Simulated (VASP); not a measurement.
# ThAs2 (P1) in VASP: notebook

Aim: see how the results for ThAs2 move with the level of theory and the settings. Levels: r2SCAN, r2SCAN+D3(BJ). Tasks: single point.

Everything below comes from runs of VASP 6.6.1. Logs are shortened: lines on timing, memory, paths and dates and some standing lists are left out, and cuts for length are marked.

## 1. The cell of the first run

The typed cell holds 6 atoms: a = 4.105 Å, b = 3.970 Å, c = 8.552 Å, α = 91.14°, β = 89.34°, γ = 90.75°.

## 2. Single point, r2SCAN

The input, POSCAR:

```
ThAs2
1.0
    4.1052927700     -0.0263788500      0.0233851400
   -0.0263788500      3.9701965200     -0.0399828600
    0.0490756800     -0.0839103700      8.5519004800
As Th
4 2
Direct
    0.0045110000      0.0070880000      0.9930630000
    0.4928590000      0.4911020000      0.0077340000
    0.4842660000      0.0077190000      0.6376360000
    0.0199920000      0.4956930000      0.3570830000
    0.5082830000      0.0033850000      0.2843340000
    0.9874630000      0.4989640000      0.7215180000
```

The input, INCAR.step1:

```
SYSTEM = ThAs2
PREC = Accurate
ENCUT = 520
ISMEAR = 0
SIGMA = 0.065
LREAL = .FALSE.
LASPH = .TRUE.
NELM = 100
NBANDS = 31
GGA = PE
ALGO = Normal
EDIFF = 1E-4
LWAVE = .TRUE.
LCHARG = .FALSE.
```

The input, INCAR.step2:

```
SYSTEM = ThAs2
PREC = Accurate
ENCUT = 520
EDIFF = 1E-7
ISMEAR = 0
SIGMA = 0.065
LREAL = .FALSE.
LASPH = .TRUE.
NELM = 100
ALGO = Normal
ISIF = 2
LWAVE = .FALSE.
LCHARG = .FALSE.
METAGGA = R2SCAN
LMIXTAU = .TRUE.
NBANDS = 31
ISTART = 1
```

The input, KPOINTS:

```
Automatic mesh
0
Gamma
  5 5 2
  0 0.5 0.5
```

Potentials or basis: VASP PAW PBE potentials, release 64 (As, Th).

On the command line:

```
> cat potpaw_PBE.64/As/POTCAR potpaw_PBE.64/Th/POTCAR > POTCAR
> cp INCAR.step1 INCAR
> mpirun -np 1 vasp_std > vasp.out
> cp INCAR.step2 INCAR
> mpirun -np 1 vasp_std > vasp.out
```

OUTCAR:

```text
SYSTEM = ThAs2
   PREC = Accurate
   ENCUT = 520
   EDIFF = 1E-7
   ISMEAR = 0
   LREAL = .FALSE.
   LASPH = .TRUE.
   NELM = 100
   ISIF = 2
   METAGGA = R2SCAN
   ISTART = 1

 ion  position               nearest neighbor table
   1  0.005  0.007  0.993-   2 2.76   2 2.87   2 2.89   2 2.92   6 3.05   6 3.07   5 3.20   5 3.26

   2  0.493  0.491  0.008-   1 2.76   1 2.87   1 2.89   1 2.92   5 3.09   5 3.09   6 3.16   6 3.23

   3  0.484  0.008  0.638-   6 2.91   6 2.91   6 2.94   6 3.01   5 3.02
   4  0.020  0.496  0.357-   5 2.87   5 2.90   5 2.91   5 3.01   6 3.12
   5  0.508  0.003  0.284-   4 2.87   4 2.90   4 2.91   4 3.01   3 3.02   2 3.09   2 3.09   1 3.20
                             1 3.26
   6  0.987  0.499  0.722-   3 2.91   3 2.91   3 2.94   3 3.01   1 3.05   1 3.07   4 3.12   2 3.16
                             2 3.23

  LATTYP: Found a triclinic cell.
 ALAT       =     3.9704854716
 B/A-ratio  =     2.9100053545
 C/A-ratio  =     1.0339904656
 COS(alpha) =     0.0005110877
 COS(beta)  =     0.0131257158
 COS(gamma) =     0.6725404824

  Lattice vectors:

 A1 = (   0.0263788500,  -3.9701965200,   0.0399828600)
 A2 = (   0.0036820200,  -7.8564826700,  -8.4719347600)
 A3 = (   4.1052927700,  -0.0263788500,   0.0233851400)

Analysis of symmetry for initial positions (statically):
=====================================================================
 Subroutine PRICEL returns:
 Original cell was already a primitive cell.

 Routine SETGRP: Setting up the symmetry group for a
 triclinic supercell.

 Subroutine GETGRP returns: Found  1 space group operations
 (whereof  1 operations were pure point group operations)
 out of a pool of  2 trial point group operations.

The static configuration has the point symmetry C_1 .

Analysis of symmetry for dynamics (positions and initial velocities):
=====================================================================
 Subroutine PRICEL returns:
 Original cell was already a primitive cell.

 Routine SETGRP: Setting up the symmetry group for a
 triclinic supercell.

 Subroutine GETGRP returns: Found  1 space group operations
 (whereof  1 operations were pure point group operations)
 out of a pool of  2 trial point group operations.

The dynamic configuration has the point symmetry C_1 .

 Subroutine INISYM returns: Found  1 space group operations
 (whereof  1 operations are pure point group operations),
 and found     1 'primitive' translations

----------------------------------------------------------------------------------------

                                     Primitive cell

  volume of cell :     139.3617

  direct lattice vectors                    reciprocal lattice vectors
     4.105292770 -0.026378850  0.023385140     0.243606171  0.001604653 -0.001382206
    -0.026378850  3.970196520 -0.039982860     0.001604652  0.251912162  0.002462528
     0.049075680 -0.083910370  8.551900480    -0.000658638  0.001173382  0.116948365

  length of vectors
     4.105444122  3.970485472  8.552452934     0.243615377  0.251929308  0.116956106

  position of ions in fractional coordinates (direct lattice)
     0.004511000  0.007088000  0.993063000
     0.492859000  0.491102000  0.007734000
     0.484266000  0.007719000  0.637636000
     0.019992000  0.495693000  0.357083000
     0.508283000  0.003385000  0.284334000
     0.987463000  0.498964000  0.721518000

  ion indices of the primitive-cell ions
   primitive index   ion index
                 1           1
                 2           2
                 3           3
                 4           4
                 5           5
                 6           6

----------------------------------------------------------------------------------------

 KPOINTS: Automatic mesh

Automatic generation of k-mesh.
 Grid dimensions read from file:
 generate k-points for:    5    5    2

 Generating k-lattice:

  Cartesian coordinates                     Fractional coordinates (reciprocal lattice)
     0.048721234  0.000320931 -0.000276441     0.200000000  0.000000000  0.000000000
     0.000320930  0.050382432  0.000492506    -0.000000000  0.200000000 -0.000000000
    -0.000329319  0.000586691  0.058474183     0.000000000 -0.000000000  0.500000000

  Length of vectors
     0.048723075  0.050385862  0.058478053

  Shift w.r.t. Gamma in fractional coordinates (k-lattice)
     0.000000000  0.500000000  0.500000000

 Subroutine IBZKPT returns following result:
 ===========================================

 Found     25 irreducible k-points:

 Following reciprocal coordinates:
            Coordinates               Weight
  0.000000  0.100000  0.250000      2.000000
  0.200000  0.100000  0.250000      2.000000
  0.400000  0.100000  0.250000      2.000000
 -0.400000  0.100000  0.250000      2.000000
 -0.200000  0.100000  0.250000      2.000000
 -0.000000  0.300000  0.250000      2.000000
[... 16 lines left out ...]
  0.400000 -0.100000  0.250000      2.000000
 -0.400000 -0.100000  0.250000      2.000000
   k-points           NKPTS =     25   k-points in BZ     NKDIM =     25   number of bands    NBANDS=     31
   number of dos      NEDOS =    301   number of ions     NIONS =      6
   total plane-waves  NPLWV =  61440
   dimension x,y,z NGX =    32 NGY =   30 NGZ =   64
   dimension x,y,z NGXF=    64 NGYF=   60 NGZF=  128
   ions per type =               4   2
   NGX,Y,Z   is equivalent  to a cutoff of  12.96, 12.56, 12.44 a.u.
   NGXF,Y,Z  is equivalent  to a cutoff of  25.92, 25.12, 24.88 a.u.
 SYSTEM =  ThAs2
   PREC   = accura    normal or accurate (medium, high low for compatibility)
   ISTART =      1    job   : 0-new  1-cont  2-samecut
   ICHARG =      0    charge: 1-file 2-atom 10-const
   ISPIN  =      1    spin polarized calculation?
   LNONCOLLINEAR =      F non collinear calculations
   LSORBIT =      F    spin-orbit coupling
   LASPH  =      T    aspherical Exc in radial PAW
   ENCUT  =  520.0 eV  38.22 Ry    6.18 a.u.   7.63  7.38 15.90*2*pi/ulx,y,z
   NELM   =    100;   NELMIN=  2; NELMDL=  0     # of ELM steps
   EDIFF  = 0.1E-06   stopping-criterion for ELM
   LREAL  =      F    real-space projection
   EDIFFG = 0.1E-05   stopping-criterion for IOM
   NSW    =      0    number of steps for IOM
   IBRION =     -1    ionic relax: 0-MD 1-quasi-New 2-CG
   NFREE  =      0    steps in history (QN), initial steepest desc. (CG)
   ISIF   =      2    stress and relaxation
   ISYM   =      2    0-nonsym 1-usesym 2-fastsym
   POTIM  = 0.5000    time-step for ionic-motion
   TEBEG  =    0.0;   TEEND  =   0.0 temperature during run
   PSTRESS=    0.0 pullay stress
   NELECT =      44.0000    total number of electrons
   NUPDOWN=      -1.0000    fix difference up-down
   EMIN   =  10.00;   EMAX   =-10.00  energy-range for DOS
   EFERMI =   0.00;   METHOD = LEGACY
   ISMEAR =     0;   SIGMA  =   0.07  broadening in eV -4-tet -1-fermi 0-gaus
   EFERMI_NEDOS =   21; number of points for ismear=-14 and -15
   IALGO  =     38    algorithm
   IMIX   =      4    mixing-type and parameters
     AMIX     =   0.40;   BMIX     =  1.00
     AMIX_MAG =   1.60;   BMIX_MAG =  1.00
  volume/ion in A,a.u.               =      23.23       156.74
  Fermi-wavevector in a.u.,A,eV,Ry     =   1.114751  2.106574 16.907552  1.242670
  Thomas-Fermi vector in A             =   2.251349
   LORBIT       =      0    0 simple, 1 ext, 2 COOP (PROOUT), +10 PAW based schemes
   METAGGA = R2SCAN    functional components
   LHFCALC =     F    Hartree Fock is set to
   AEXX    =    0.0000 exact exchange contribution
   IVDW    =     0    specifies the selected vdW correction
   LEPSILON=     F    determine dielectric tensor
   LRPA    =     F    only Hartree local field effects (RPA)
 non-spin polarized calculation
 Gauss-broadening in eV      SIGMA  =   0.07
  energy-cutoff  :      520.00
  volume of cell :      139.36
 maximum number of plane-waves:      3771
   NGX = 15   NGY = 15   NGZ = 31

 number of electron      43.9999998 magnetization

 Free energy of the ion-electron system (eV)
  ---------------------------------------------------
  ext. energy  EPLUGINS =         0.00000000
  ---------------------------------------------------
  free energy    TOTEN  =      -212.72136447 eV

  energy without entropy =     -212.71464658  energy(sigma->0) =     -212.71800552

 E-fermi :   6.3719     XC(G=0): -11.2595

 val. band max:        6.3584599663   @ k =   0.4000   0.1000   0.2500
 cond. band min:       6.4015522466   @ k =   0.2000  -0.1000   0.2500
 fundamental gap:      0.0430922803
 Fermi energy:         6.3718949594

 k-point     1 :       0.0000    0.1000    0.2500
  band No.  band energies     occupation
      1     -33.7855      2.00000
      2     -33.7246      2.00000
      3     -11.7372      2.00000
      4     -11.4313      2.00000
      5     -11.2471      2.00000
      6     -11.2106      2.00000
[... 23 lines left out ...]
     30       9.3825      0.00000
     31       9.5618      0.00000

 k-point     2 :       0.2000    0.1000    0.2500
  band No.  band energies     occupation
      1     -33.7795      2.00000
      2     -33.7186      2.00000
      3     -11.6930      2.00000
      4     -11.5107      2.00000
      5     -11.4284      2.00000
      6     -11.3475      2.00000
[... 23 lines left out ...]
     30       9.4123      0.00000
     31       9.6200      0.00000

 k-point     3 :       0.4000    0.1000    0.2500
  band No.  band energies     occupation
      1     -33.7698      2.00000
      2     -33.7089      2.00000
      3     -11.8584      2.00000
      4     -11.8357      2.00000
      5     -11.4877      2.00000
      6     -11.3807      2.00000
[... 23 lines left out ...]
     30       9.5285      0.00000
     31       9.7529      0.00000

 k-point     4 :      -0.4000    0.1000    0.2500
  band No.  band energies     occupation
      1     -33.7698      2.00000
      2     -33.7089      2.00000
      3     -11.8515      2.00000
      4     -11.8352      2.00000
      5     -11.4842      2.00000
      6     -11.3862      2.00000
[... 635 lines left out ...]
     30       9.4394      0.00000
     31       9.6557      0.00000

 k-point    23 :       0.4000   -0.1000    0.2500
  band No.  band energies     occupation
      1     -33.7698      2.00000
      2     -33.7089      2.00000
      3     -11.8541      2.00000
      4     -11.8306      2.00000
      5     -11.4936      2.00000
      6     -11.3786      2.00000
[... 23 lines left out ...]
     30       9.5565      0.00000
     31       9.7549      0.00000

 k-point    24 :      -0.4000   -0.1000    0.2500
  band No.  band energies     occupation
      1     -33.7698      2.00000
      2     -33.7089      2.00000
      3     -11.8540      2.00000
      4     -11.8373      2.00000
      5     -11.4852      2.00000
      6     -11.3873      2.00000
[... 23 lines left out ...]
     30       9.5529      0.00000
     31       9.7374      0.00000

 [... further k-points ...]
[... 5 lines left out ...]
  --------------------------------------------------------------------------------------
  -------------------------------------------------------------------------------------
  Total        3.2657116      7.5138676      2.9127719      1.0366751      0.8126751     -0.9326335
  in kB       37.5443831     86.3834769     33.4867971     11.9181759      9.3429516    -10.7220584
  external PRESSURE =      52.4715524 kB  Pullay stress =       0.0000000 kB

 VOLUME and BASIS-vectors are now :
 -----------------------------------------------------------------------------
  energy-cutoff  :      520.00
  volume of cell :      139.36
      direct lattice vectors                 reciprocal lattice vectors
     4.105292770 -0.026378850  0.023385140     0.243606171  0.001604653 -0.001382206
    -0.026378850  3.970196520 -0.039982860     0.001604652  0.251912162  0.002462528
     0.049075680 -0.083910370  8.551900480    -0.000658638  0.001173382  0.116948365

 POSITION                                       TOTAL-FORCE (eV/Angst)
 -----------------------------------------------------------------------------------
      0.06707     -0.05531      8.49240        -0.002027      0.019360      0.666356
      2.01076      1.93612      0.05803        -0.002110      0.027527     -0.529156
      2.01914     -0.03563      5.46402         0.239112     -0.336150     -0.130742
      0.08652      1.93751      3.03439        -0.556943      0.296787      0.556430
      2.10052     -0.02383      2.44335         0.307854     -0.262668     -0.291526
      4.07607      1.89439      6.17349         0.014114      0.255144     -0.271363
 -----------------------------------------------------------------------------------
    total drift:                               -0.000191     -0.000015     -0.000105

  FREE ENERGIE OF THE ION-ELECTRON SYSTEM (eV)
  ---------------------------------------------------
  free  energy   TOTEN  =      -212.7213644678 eV

  energy  without entropy=     -212.7146465755  energy(sigma->0) =     -212.71800552
```

Wall time 7.5 min (1 thread of Intel Xeon 6975P-C (Granite Rapids), shared host); peak memory 0.31 GiB.

What came out:

```yaml
Free_energy: -212.7214 eV
Pressure: 5.2 GPa
Largest_force: 0.841 eV/Å
Band_gap_on_the_k_mesh: zero (bands 22 and 23 overlap by 0.41 eV)
```

Forces in eV/Å, atoms in the order of the input:
```
As  -0.002  0.019  0.666
As  -0.002  0.028 -0.529
As   0.239 -0.336 -0.131
As  -0.557  0.297  0.556
Th   0.308 -0.263 -0.292
Th   0.014  0.255 -0.271
```

Stress tensor (GPa, compression positive):
```
 3.75  1.19 -1.07
 1.19  8.64  0.93
-1.07  0.93  3.35
```

Caveat: the k points lie up to 0.37 Å⁻¹ apart; the PAW data sets were made with another functional, which shifts forces and pressure a little; spin-orbit coupling is left out, which moves the levels of the heavy elements.

## 3. Single point, r2SCAN

POSCAR is that of step 2.

The input, INCAR.step1:

```
PREC = Accurate ; ENCUT = 520
ISMEAR = 0 ; SIGMA = 0.065
LREAL = False ; LASPH = True
NELM = 100 ; ISYM = 0
NBANDS = 31 ; GGA = PE
ALGO = Normal ; EDIFF = 1E-4
LWAVE = True ; LCHARG = False
```

The input, INCAR.step2:

```
PREC = Accurate ; ENCUT = 520
EDIFF = 1E-6 ; ISMEAR = 0
SIGMA = 0.065 ; LREAL = False
LASPH = True ; NELM = 100
ALGO = Normal ; ISIF = 2
LWAVE = False ; LCHARG = False
METAGGA = R2SCAN ; LMIXTAU = True
ISYM = 0 ; NBANDS = 31
ISTART = 1
```

KPOINTS is that of step 2.

Potentials or basis: VASP PAW PBE potentials, release 64 (As, Th).

On the command line:

```
> cat potpaw_PBE.64/As/POTCAR potpaw_PBE.64/Th/POTCAR > POTCAR
> cp INCAR.step1 INCAR
> mpirun -np 1 vasp_std > vasp.out
> cp INCAR.step2 INCAR
> mpirun -np 1 vasp_std > vasp.out
```

OUTCAR:

```text
PREC = Accurate
   ENCUT = 520
   EDIFF = 1E-6
   ISMEAR = 0
   LREAL = False
   LASPH = True
   NELM = 100
   ISIF = 2
   METAGGA = R2SCAN
   ISYM = 0
   ISTART = 1

 ion  position               nearest neighbor table
   1  0.005  0.007  0.993-   2 2.76   2 2.87   2 2.89   2 2.92   6 3.05   6 3.07   5 3.20   5 3.26

   2  0.493  0.491  0.008-   1 2.76   1 2.87   1 2.89   1 2.92   5 3.09   5 3.09   6 3.16   6 3.23

   3  0.484  0.008  0.638-   6 2.91   6 2.91   6 2.94   6 3.01   5 3.02
   4  0.020  0.496  0.357-   5 2.87   5 2.90   5 2.91   5 3.01   6 3.12
   5  0.508  0.003  0.284-   4 2.87   4 2.90   4 2.91   4 3.01   3 3.02   2 3.09   2 3.09   1 3.20
                             1 3.26
   6  0.987  0.499  0.722-   3 2.91   3 2.91   3 2.94   3 3.01   1 3.05   1 3.07   4 3.12   2 3.16
                             2 3.23

IMPORTANT INFORMATION: All symmetrisations will be switched off!
NOSYMM: (Re-)initialisation of all symmetry stuff for point group C_1.

----------------------------------------------------------------------------------------

                                     Primitive cell

  volume of cell :     139.3617

[... 140 lines left out ...]

  energy without entropy =     -212.71464605  energy(sigma->0) =     -212.71800541

 E-fermi :   6.3719     XC(G=0): -11.2595

 val. band max:        6.3584573932   @ k =   0.4000   0.1000   0.2500
 cond. band min:       6.4015255930   @ k =   0.2000  -0.1000   0.2500
 fundamental gap:      0.0430681999
 Fermi energy:         6.3718766285

 k-point     1 :       0.0000    0.1000    0.2500
  band No.  band energies     occupation
      1     -33.7853      2.00000
      2     -33.7244      2.00000
      3     -11.7371      2.00000
      4     -11.4312      2.00000
      5     -11.2470      2.00000
      6     -11.2104      2.00000
[... 805 lines left out ...]
     30       9.5530      0.00000
     31       9.7376      0.00000

 [... further k-points ...]
[... 5 lines left out ...]
  --------------------------------------------------------------------------------------
  -------------------------------------------------------------------------------------
  Total        3.2593900      7.5074943      2.9064439      1.0366199      0.8125948     -0.9325526
  in kB       37.4717062     86.3102060     33.4140472     11.9175417      9.3420288    -10.7211277
  external PRESSURE =      52.3986531 kB  Pullay stress =       0.0000000 kB

 VOLUME and BASIS-vectors are now :
 -----------------------------------------------------------------------------
  energy-cutoff  :      520.00
  volume of cell :      139.36
      direct lattice vectors                 reciprocal lattice vectors
     4.105292770 -0.026378850  0.023385140     0.243606171  0.001604653 -0.001382206
    -0.026378850  3.970196520 -0.039982860     0.001604652  0.251912162  0.002462528
     0.049075680 -0.083910370  8.551900480    -0.000658638  0.001173382  0.116948365

 POSITION                                       TOTAL-FORCE (eV/Angst)
 -----------------------------------------------------------------------------------
      0.06707     -0.05531      8.49240        -0.002004      0.019377      0.666388
      2.01076      1.93612      0.05803        -0.002131      0.027508     -0.529181
      2.01914     -0.03563      5.46402         0.239111     -0.336145     -0.130780
      0.08652      1.93751      3.03439        -0.556937      0.296781      0.556456
      2.10052     -0.02383      2.44335         0.307878     -0.262668     -0.291334
      4.07607      1.89439      6.17349         0.014082      0.255147     -0.271549
 -----------------------------------------------------------------------------------
    total drift:                               -0.000194     -0.000010     -0.000089

  FREE ENERGIE OF THE ION-ELECTRON SYSTEM (eV)
  ---------------------------------------------------
  free  energy   TOTEN  =      -212.7213647720 eV

  energy  without entropy=     -212.7146460469  energy(sigma->0) =     -212.71800541
```

Run time: 6.3 min. Hardware: 1 thread of Intel Xeon 6975P-C (Granite Rapids), shared host; peak memory 0.31 GiB.

Results:

| Quantity | Value |
| --- | --- |
| Free energy | -212.7214 eV |
| Pressure | 5.2 GPa |
| Largest force | 0.841 eV/Å |
| Band gap on the k mesh | zero (bands 22 and 23 overlap by 0.41 eV) |

Forces on the atoms (eV/Å):
```
As  -0.002  0.019  0.666
As  -0.002  0.028 -0.529
As   0.239 -0.336 -0.131
As  -0.557  0.297  0.556
Th   0.308 -0.263 -0.291
Th   0.014  0.255 -0.272
```

Levels at points of the mesh, in eV from the Fermi level:
| k point | band 19 | band 20 | band 21 | band 22 | band 23 | band 24 | band 25 | band 26 |
| --- | --- | --- | --- | --- | --- | --- | --- | --- |
| (0.00, 0.10, 0.25) | -1.39 | -0.66 | -0.45 | 0.23 | 0.51 | 1.50 | 2.07 | 2.44 |

Caveat: the k points lie up to 0.37 Å⁻¹ apart; the PAW data sets were made with another functional, which shifts forces and pressure a little; spin-orbit coupling is left out, which moves the levels of the heavy elements.

(Part 1 of 2 ends here.)

The gap in the log of VASP goes by the Fermi energy; the results here count the filled bands.